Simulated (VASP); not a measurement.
Computed with PBE GGA, VASP's PBE PAW potentials (set 64) (plane waves; VASP).

VASP ran on this input.

File POSCAR:
```
Er
1
    1.8156000000    -3.1447110000     0.0000000000
    1.8156000000     3.1447110000     0.0000000000
    0.0000000000     0.0000000000     5.7018000000
Er
2
Direct
  0.3333330000   0.6666670000   0.2500000000
  0.6666670000   0.3333330000   0.7500000000
```

**INCAR**
```
SYSTEM  =  Er
PREC  =  Accurate; ENCUT  =  400; LREAL  =  .FALSE.
LASPH  =  .TRUE.
EDIFF  =  1E-6; NELM  =  100; ALGO  =  Normal
LMAXMIX  =  6
ISMEAR  =  1; SIGMA  =  0.1
GGA  =  PE
ISIF  =  2
LWAVE  =  .FALSE.; LCHARG  =  .FALSE.
```

KPOINTS:
```
Automatic mesh
0
Gamma
9 9 5
0 0 0
```

POTCAR, in this order: Er_3 (PBE.64 set). Program: vasp_std.

The run wrote:

OSZICAR:
```
       N       E                     dE             d eps       ncg     rms          rms(c)
DAV:   1     0.377716035232E+02    0.37772E+02   -0.78385E+03  1633   0.115E+03
DAV:   2    -0.657893641976E+01   -0.44351E+02   -0.43173E+02  1574   0.472E+02
DAV:   3    -0.886251093122E+01   -0.22836E+01   -0.21888E+01  1710   0.516E+01
DAV:   4    -0.896756671775E+01   -0.10506E+00   -0.10199E+00  1671   0.100E+01
DAV:   5    -0.897267914328E+01   -0.51124E-02   -0.50619E-02  1635   0.212E+00    0.235E+01
DAV:   6    -0.896120769227E+01    0.11471E-01   -0.36203E-02  1584   0.343E+00    0.140E+01
DAV:   7    -0.896724834252E+01   -0.60407E-02   -0.62535E-02  1539   0.450E+00    0.348E-01
DAV:   8    -0.896699832237E+01    0.25002E-03   -0.42529E-03  1519   0.103E+00    0.762E-02
DAV:   9    -0.896701306588E+01   -0.14744E-04   -0.21482E-04  1608   0.199E-01    0.326E-02
DAV:  10    -0.896700621336E+01    0.68525E-05   -0.30655E-05  1584   0.711E-02    0.435E-02
DAV:  11    -0.896700712652E+01   -0.91316E-06   -0.19283E-06  1050   0.201E-02
   1 F= -.89670071E+01 E0= -.89667965E+01  d E =-.631840E-03
```

### OUTCAR
```
------------------------ aborting loop because EDIFF is reached ----------------------------------------
  FORCE on cell =-STRESS in cart. coord.  units (eV):
  Direction    XX          YY          ZZ          XY          YZ          ZX
  --------------------------------------------------------------------------------------
  Total       -0.7909816     -0.7909814     -1.0504019     -0.0000000     -0.0000000      0.0000000
  in kB      -19.4640891    -19.4640836    -25.8477773     -0.0000000     -0.0000000      0.0000000
  external PRESSURE =     -21.5919833 kB  Pullay stress =       0.0000000 kB
  volume of cell :       65.11
      direct lattice vectors                 reciprocal lattice vectors
     1.815600000 -3.144711000  0.000000000     0.275391055 -0.158997122  0.000000000
     1.815600000  3.144711000  0.000000000     0.275391055  0.158997122  0.000000000
     0.000000000  0.000000000  5.701800000     0.000000000  0.000000000  0.175383212
 POSITION                                       TOTAL-FORCE (eV/Angst)
 -----------------------------------------------------------------------------------
      1.81560      1.04824      1.42545        -0.000000      0.000000      0.000000
      1.81560     -1.04824      4.27635         0.000000     -0.000000      0.000000
 -----------------------------------------------------------------------------------
    total drift:                                0.000003      0.000092     -0.000012
  FREE ENERGIE OF THE ION-ELECTRON SYSTEM (eV)
  ---------------------------------------------------
  free  energy   TOTEN  =        -8.9670071265 eV

  energy  without entropy=       -8.9663752866  energy(sigma->0) =       -8.96679651
```
(Selected blocks of OUTCAR.)

The 4f electrons are frozen in the core of the lanthanide potential, so the 4f levels and their magnetism are missing from this non-spin-polarised run of a metal.

The compound is Er in the hcp structure. The cell was not relaxed at this level.
